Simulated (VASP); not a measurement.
The cell holds one CdF$_{2}$ (fluorite) (110) slab, with vacuum along c, ions free to move until forces fall under 0.03 eV/Å, no reconstruction beyond this cell, dipole correction on. Ionisation potential and electron affinity count from the cell's own band edges, surface states included.

Consider the following.

```
CELL_PARAMETERS angstrom
      3.88115     0.00000     0.00000
      0.00000     5.48878     0.00000
      0.00000     0.00000    26.91834
ATOMIC_POSITIONS crystal
  F  0.00000 0.26396 0.31810
  F  0.00000 0.73604 0.31810
  F  0.50000 0.24602 0.39284
  F  0.00000 0.24999 0.46327
  F  0.00000 0.75001 0.46327
  F  0.50000 0.75398 0.39284
  F  0.50000 0.25001 0.53673
  F  0.00000 0.25398 0.60716
  F  0.00000 0.74602 0.60716
  F  0.50000 0.74999 0.53673
  F  0.50000 0.23604 0.68190
  F  0.50000 0.76396 0.68190
  Cd 0.50000 0.50000 0.32539
  Cd 0.00000 0.00000 0.38798
  Cd 0.50000 0.50000 0.46573
  Cd 0.00000 0.00000 0.53427
  Cd 0.50000 0.50000 0.61202
  Cd 0.00000 0.00000 0.67461
```

All values below come from PBE GGA, VASP's PBE PAW potentials (set 64) (plane waves; VASP 6.6.1). Run with 450 eV cut-off, 5×4×1 Γ-centred mesh, Gaussian smearing of 0.050 eV, potentials F Cd.

Slab and bulk use different k-meshes, so the surface energy is good to a few per cent at best.

Question: Predict its surface energy, ionisation potential, electron affinity.

Answer: 
- surface energy: 0.50 J/m^2
- ionisation potential: 7.37 eV
- electron affinity: 4.66 eV

The cell is a thin slab with vacuum, built from CdF2 (fluorite): (110) face.
